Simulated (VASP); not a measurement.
Computed with PBE GGA, VASP's PBE PAW potentials (set 64) (plane waves; VASP).

VASP input:

### POSCAR
```
Al in layer 6 of a Ge(100) film
1
    8.1458700000     0.0000000000     0.0000000000
    0.0000000000     8.1458700000     0.0000000000
    0.0000000000     0.0000000000    31.3220000000
Ge Al H
43 1 16
Direct
  0.0010946663   0.9999574739   0.2706855728
  0.2499653655   0.0000213501   0.3162801366
  0.2500469599   0.2511571485   0.3619505347
  0.9970014633   0.2494397239   0.4073791858
  0.0013617322   0.0000300046   0.4534707062
  0.2499735446   0.2472445034   0.5465548997
  0.0011848780   0.2520082727   0.5927899035
  0.9998045456   0.0000499473   0.6384002691
  0.2499095578   0.9999152509   0.6844177408
  0.2500039982   0.2501440154   0.7293980335
  0.0026626536   0.4999422930   0.2694021492
  0.2510643468   0.5000139294   0.3153806462
  0.2500206189   0.7489000175   0.3619569000
  0.9970821354   0.7504809457   0.4074246484
  0.0002963853   0.4999453429   0.4538718891
  0.2496808087   0.4996951782   0.5013541540
  0.2500276730   0.7526561576   0.5464365023
  0.0012425529   0.7483311087   0.5926941586
  0.9973356507   0.5003680463   0.6393873978
  0.2502677042   0.5000887374   0.6844024393
  0.2500054399   0.7498719723   0.7294018932
  0.4986883038   0.9999382133   0.2706484260
  0.7498441828   0.9999200455   0.3151509014
  0.7499526089   0.2524601327   0.3602180929
  0.5029644767   0.2494699768   0.4074192831
  0.4985322753   0.0000428689   0.4535057123
  0.7499753873   0.0000126512   0.4988786468
  0.7499640714   0.2483171444   0.5466015142
  0.4988575238   0.2520605419   0.5927956285
  0.5000238686   0.0001062906   0.6384162001
  0.7500218217   0.0001526581   0.6843856332
  0.7502039794   0.2477980380   0.7301988524
  0.4985642610   0.5000120435   0.2693093366
  0.7503840560   0.5000881597   0.3135299218
  0.7499387674   0.7474954092   0.3602673693
  0.5028239122   0.7504523612   0.4074733142
  0.4994539173   0.4999381763   0.4539398653
  0.7499148266   0.5000288140   0.5005182921
  0.7500003106   0.7517387216   0.5465769001
  0.4987737020   0.7482021670   0.5927311045
  0.5032209868   0.5003390541   0.6394593689
  0.7505385303   0.5005794247   0.6862967254
  0.7503159952   0.7527096219   0.7302721748
  0.2498461882   0.0000193608   0.4998421376
  0.0017233788   0.1507022850   0.2404565258
  0.0017782566   0.8492841293   0.2404411092
  0.4004255849   0.2501026099   0.7597405974
  0.0994985188   0.2502105954   0.7597594916
  0.0047740954   0.6506480892   0.2391249991
  0.0046888113   0.3492116211   0.2391351511
  0.4004380026   0.7497997656   0.7597662315
  0.0995945538   0.7496887078   0.7598031095
  0.4980825620   0.1507367284   0.2404234573
  0.4979889075   0.8492068896   0.2404213063
  0.9004950174   0.2458383644   0.7606258622
  0.5995703984   0.2460485604   0.7605322319
  0.4957038132   0.6507792351   0.2390963466
  0.4958307411   0.3491864314   0.2391359025
  0.9005280468   0.7545409585   0.7607310601
  0.5997256774   0.7543267340   0.7606084555
```

File KPOINTS:
```
Automatic mesh
0
G
 3 3 1
0 0 0
```

### INCAR
```
# general
SYSTEM   =  Al in layer 6 of a Ge(100) film
PREC     =  Normal
ENCUT    =  450
LREAL    =  Auto   # projection in real space or not
LASPH    =  T   # aspherical one-centre terms
SYMPREC  =  1E-4

# electronic loop
EDIFF    =  1E-6
NELM     =  100   # most electronic steps
NELMIN   =  4
ALGO     =  Normal   # blocked Davidson
LMAXMIX  =  4   # l cut-off of mixed one-centre charges

# smearing
ISMEAR   =  0   # Gaussian
SIGMA    =  0.05   # width (eV)

# functional
GGA      =  PE

# spin
ISPIN    =  2   # spin-polarised
MAGMOM   =  60*0.0167
NUPDOWN  =  1

# output
LWAVE    =  F
LCHARG   =  F
LORBIT   =  11   # lm-projected
LVHAR    =  T

# other
LDIPOL   =  T
IDIPOL   =  3
DIPOL    =  0.5 0.5 0.5
```

POTCAR, in this order: Ge Al H (PBE.64 set). Program: vasp_std. Read from the step before: WAVECAR.

Output

File OUTCAR:
```
 ion  position               nearest neighbor table
   1  0.001  1.000  0.271-  46 1.55  45 1.55  23 2.48   2 2.48
   2  0.250  0.000  0.316-  22 2.48   1 2.48   3 2.50  13 2.50
   3  0.250  0.251  0.362-   2 2.50  12 2.50  25 2.50   4 2.50
   4  0.997  0.249  0.407-   5 2.49  24 2.50   3 2.50  15 2.51
   5  0.001  0.000  0.453-  44 2.49   4 2.49  14 2.49  27 2.49
   6  0.250  0.247  0.547-  44 2.49   7 2.49  29 2.49  16 2.50
   7  0.001  0.252  0.593-   6 2.49  19 2.49   8 2.50  28 2.51
   8  1.000  0.000  0.638-  31 2.49   9 2.50   7 2.50  18 2.50
   9  0.250  1.000  0.684-  21 2.48  10 2.48  30 2.50   8 2.50
  10  0.250  0.250  0.729-  47 1.55  48 1.55  20 2.48   9 2.48
  11  0.003  0.500  0.269-  50 1.55  49 1.55  34 2.48  12 2.48
  12  0.251  0.500  0.315-  33 2.48  11 2.48   3 2.50  13 2.50
  13  0.250  0.749  0.362-   2 2.50  12 2.50  36 2.50  14 2.50
  14  0.997  0.750  0.407-   5 2.49  35 2.50  13 2.50  15 2.51
  15  0.000  0.500  0.454-  14 2.51   4 2.51  38 2.51  16 2.52
  16  0.250  0.500  0.501-   6 2.50  17 2.50  15 2.52  37 2.52
  17  0.250  0.753  0.546-  44 2.49  18 2.49  40 2.49  16 2.50
  18  0.001  0.748  0.593-  17 2.49  19 2.49   8 2.50  39 2.51
  19  0.997  0.500  0.639-  42 2.49  18 2.49   7 2.49  20 2.50
  20  0.250  0.500  0.684-  21 2.48  10 2.48  41 2.50  19 2.50
  21  0.250  0.750  0.729-  51 1.55  52 1.55  20 2.48   9 2.48
  22  0.499  1.000  0.271-  54 1.55  53 1.55  23 2.48   2 2.48
  23  0.750  1.000  0.315-   1 2.48  22 2.48  24 2.49  35 2.49
  24  0.750  0.252  0.360-  34 2.49  23 2.49   4 2.50  25 2.50
  25  0.503  0.249  0.407-  26 2.49  24 2.50   3 2.50  37 2.51
  26  0.499  0.000  0.454-  44 2.49  25 2.49  36 2.49  27 2.49
  27  0.750  0.000  0.499-  26 2.49   5 2.49  39 2.51  28 2.52
  28  0.750  0.248  0.547-  29 2.51   7 2.51  38 2.51  27 2.52
  29  0.499  0.252  0.593-   6 2.49  41 2.50  30 2.50  28 2.51
  30  0.500  0.000  0.638-  31 2.49   9 2.50  29 2.50  40 2.50
  31  0.750  0.000  0.684-  43 2.48  32 2.48   8 2.49  30 2.49
  32  0.750  0.248  0.730-  55 1.55  56 1.55  31 2.48  42 2.48
  33  0.499  0.500  0.269-  58 1.55  57 1.55  34 2.48  12 2.48
  34  0.750  0.500  0.314-  33 2.48  11 2.48  35 2.49  24 2.49
  35  0.750  0.747  0.360-  34 2.49  23 2.49  14 2.50  36 2.50
  36  0.503  0.750  0.407-  26 2.49  35 2.50  13 2.50  37 2.51
  37  0.499  0.500  0.454-  36 2.51  25 2.51  38 2.51  16 2.52
  38  0.750  0.500  0.501-  39 2.51  28 2.51  37 2.51  15 2.51
  39  0.750  0.752  0.547-  18 2.51  40 2.51  38 2.51  27 2.51
  40  0.499  0.748  0.593-  17 2.49  41 2.49  30 2.50  39 2.51
  41  0.503  0.500  0.639-  42 2.49  40 2.49  20 2.50  29 2.50
  42  0.751  0.501  0.686-  43 2.47  32 2.48  19 2.49  41 2.49
  43  0.750  0.753  0.730-  59 1.55  60 1.55  42 2.47  31 2.48
  44  0.250  0.000  0.500-  17 2.49   6 2.49   5 2.49  26 2.49
  45  0.002  0.151  0.240-   1 1.55
  46  0.002  0.849  0.240-   1 1.55
  47  0.400  0.250  0.760-  10 1.55
  48  0.099  0.250  0.760-  10 1.55
  49  0.005  0.651  0.239-  11 1.55
  50  0.005  0.349  0.239-  11 1.55
  51  0.400  0.750  0.760-  21 1.55
  52  0.100  0.750  0.760-  21 1.55
  53  0.498  0.151  0.240-  22 1.55
  54  0.498  0.849  0.240-  22 1.55
  55  0.900  0.246  0.761-  32 1.55
  56  0.600  0.246  0.761-  32 1.55
  57  0.496  0.651  0.239-  33 1.55
  58  0.496  0.349  0.239-  33 1.55
  59  0.901  0.755  0.761-  43 1.55
  60  0.600  0.754  0.761-  43 1.55
  LATTYP: Found a simple tetragonal cell.
 ALAT       =     8.1458700000
 C/A-ratio  =     3.8451387022
 Subroutine PRICEL returns:
 Original cell was already a primitive cell.
 Subroutine GETGRP returns: Found  1 space group operations
The static configuration has the point symmetry C_1 .
The dynamic configuration has the point symmetry C_1 .
The overall configuration has the point symmetry C_1 .
 Subroutine INISYM returns: Found  1 space group operations
 Subroutine IBZKPT returns following result:
 Found      5 irreducible k-points:

 Following reciprocal coordinates:
...
```

File OSZICAR:
```
       N       E                     dE             d eps       ncg     rms          rms(c)
DAV:   1    -0.245310459943E+03   -0.24531E+03   -0.51802E-05  2848   0.313E-02    0.571E-03
DAV:   2    -0.245310466549E+03   -0.66062E-05   -0.23232E-04  3000   0.655E-02    0.866E-03
DAV:   3    -0.245310446797E+03    0.19752E-04   -0.65566E-05  2792   0.354E-02    0.808E-04
DAV:   4    -0.245310446888E+03   -0.91234E-07   -0.16286E-06  2256   0.267E-03
   1 F= -.24531045E+03 E0= -.24530745E+03  d E =-.600231E-02  mag=     1.0000
```

**OUTCAR**
```
------------------------ aborting loop because EDIFF is reached ----------------------------------------
  FORCE on cell =-STRESS in cart. coord.  units (eV):
  Direction    XX          YY          ZZ          XY          YZ          ZX
  --------------------------------------------------------------------------------------
  Total        9.0410330      9.3215695      0.2349344      0.0041688     -0.0137933      0.0108042
  in kB        6.9695414      7.1858011      0.1811060      0.0032136     -0.0106330      0.0083287
  external PRESSURE =       4.7788161 kB  Pullay stress =       0.0000000 kB
  volume of cell :     2078.38
      direct lattice vectors                 reciprocal lattice vectors
     8.145870000  0.000000000  0.000000000     0.122761596  0.000000000  0.000000000
     0.000000000  8.145870000  0.000000000     0.000000000  0.122761596  0.000000000
     0.000000000  0.000000000 31.322000000     0.000000000  0.000000000  0.031926441
 POSITION                                       TOTAL-FORCE (eV/Angst)
 -----------------------------------------------------------------------------------
      0.00892      8.14552      8.47841        -0.000278     -0.001222      0.004435
      2.03619      0.00017      9.90653        -0.003544      0.000478      0.001995
      2.03685      2.04589     11.33701         0.007266      0.003018     -0.003984
      8.12144      2.03190     12.75993        -0.003389     -0.002584     -0.007912
      0.01109      0.00024     14.20361         0.000183     -0.001834      0.006785
      2.03625      2.01402     17.11919         0.001069     -0.013008      0.004923
      0.00965      2.05283     18.56737        -0.005330     -0.000784     -0.006637
      8.14428      0.00041     19.99597         0.010924      0.000141     -0.002058
      2.03573      8.14518     21.43733        -0.004518      0.005099     -0.004283
      2.03650      2.03764     22.84621        -0.009692      0.001318     -0.015713
      0.02169      4.07246      8.43821        -0.007629      0.007498      0.014121
      2.04514      4.07305      9.87835        -0.007455      0.001124      0.002394
      2.03664      6.10044     11.33721         0.006578     -0.003358     -0.003266
      8.12210      6.11332     12.76135         0.002268      0.000022     -0.008852
      0.00241      4.07249     14.21618        -0.007050      0.003965      0.002251
      2.03387      4.07045     15.70341         0.001576      0.000711     -0.002860
      2.03669      6.13104     17.11548         0.000097      0.006626      0.001922
      0.01012      6.09581     18.56437         0.000842     -0.003250      0.003387
      8.12417      4.07593     20.02689        -0.000786      0.011140      0.007314
      2.03865      4.07366     21.43685         0.001690      0.000850     -0.001697
      2.03651      6.10836     22.84633        -0.003627     -0.006005      0.001921
      4.06225      8.14537      8.47725        -0.001431      0.017508      0.008534
      6.10813      8.14522      9.87116        -0.002285     -0.000520     -0.010100
      6.10902      2.05651     11.28275         0.007877      0.006367     -0.001953
      4.09708      2.03215     12.76119        -0.004035     -0.001276     -0.003146
      4.06098      0.00035     14.20471        -0.009071      0.002211      0.000029
      6.10920      0.00010     15.62588        -0.002707      0.003108      0.005425
      6.10911      2.02276     17.12065         0.002647     -0.001936      0.000383
      4.06363      2.05325     18.56754         0.004513      0.000262     -0.006703
      4.07313      0.00087     19.99647        -0.000911      0.000734     -0.003565
      6.10958      0.00124     21.43633        -0.001780     -0.002880      0.000128
      6.11106      2.01853     22.87129        -0.000431     -0.014664      0.010018
      4.06124      4.07303      8.43531         0.017178      0.005140      0.002192
      6.11253      4.07365      9.82038         0.002988     -0.000198      0.008325
      6.10890      6.08900     11.28429        -0.002856      0.000779     -0.001531
      4.09594      6.11309     12.76288        -0.000087      0.004052     -0.004505
      4.06849      4.07243     14.21830        -0.002811      0.000931     -0.005193
      6.10871      4.07317     15.67723         0.000390     -0.009158     -0.003043
      6.10941      6.12357     17.11988        -0.002272     -0.006461     -0.003823
      4.06295      6.09476     18.56552        -0.001236      0.007822      0.010311
      4.09917      4.07570     20.02915         0.004782     -0.007786      0.005803
      6.11379      4.07765     21.49619        -0.011390     -0.010792     -0.003642
      6.11198      6.13147     22.87359        -0.000996      0.003058      0.014112
      2.03521      0.00016     15.65606         0.000252      0.004093     -0.001510
      0.01404      1.22760      7.53158         0.000010      0.001315      0.000499
      0.01449      6.91816      7.53110         0.000443     -0.004351     -0.000695
      3.26181      2.03730     23.79659         0.007296      0.000582      0.007273
      0.81050      2.03818     23.79719         0.004607      0.002138     -0.001696
      0.03889      5.30009      7.48987         0.001644     -0.001792     -0.000388
      0.03819      2.84463      7.49019         0.001570      0.001371     -0.000059
      3.26192      6.10777     23.79740         0.003048      0.000567      0.001242
      0.81128      6.10687     23.79855         0.005727     -0.000871     -0.004750
      4.05732      1.22788      7.53054        -0.001509     -0.003184      0.001799
      4.05655      6.91753      7.53048        -0.001558     -0.001389     -0.001608
      7.33532      2.00257     23.82432         0.000083     -0.005266      0.004465
      4.88402      2.00428     23.82139         0.003115     -0.003136      0.000292
      4.03794      5.30116      7.48898         0.000863      0.002723     -0.007444
      4.03897      2.84443      7.49021         0.000487     -0.008368     -0.010957
      7.33558      6.14639     23.82762         0.000159      0.005739      0.000517
      4.88529      6.14465     23.82378        -0.001506      0.003584      0.000777
 -----------------------------------------------------------------------------------
    total drift:                                0.021854      0.009705     -0.433605
  FREE ENERGIE OF THE ION-ELECTRON SYSTEM (eV)
  ---------------------------------------------------
  free  energy   TOTEN  =      -245.3104468880 eV

  energy  without entropy=     -245.3044445826  energy(sigma->0) =     -245.30744574

 total charge

# of ion       s       p       d       tot
------------------------------------------
    1        1.103   1.366   0.081   2.550
    2        1.122   1.234   0.053   2.409
    3        1.130   1.205   0.054   2.389
    4        1.133   1.200   0.054   2.387
    5        1.138   1.234   0.048   2.420
    6        1.138   1.234   0.048   2.421
    7        1.133   1.202   0.054   2.389
    8        1.130   1.208   0.054   2.392
    9        1.121   1.236   0.053   2.410
   10        1.102   1.366   0.081   2.549
   11        1.103   1.362   0.081   2.546
   12        1.122   1.232   0.053   2.406
   13        1.130   1.204   0.054   2.388
   14        1.133   1.200   0.054   2.387
   15        1.136   1.190   0.052   2.378
   16        1.137   1.186   0.053   2.376
   17        1.138   1.234   0.048   2.421
   18        1.133   1.202   0.054   2.389
   19        1.130   1.211   0.055   2.395
   20        1.122   1.235   0.053   2.410
   21        1.102   1.366   0.081   2.549
   22        1.103   1.366   0.081   2.549
   23        1.122   1.236   0.053   2.411
   24        1.130   1.209   0.055   2.394
...
```
(Selected blocks of OUTCAR.)

The cell is a thin slab with vacuum, built from Ge (diamond).
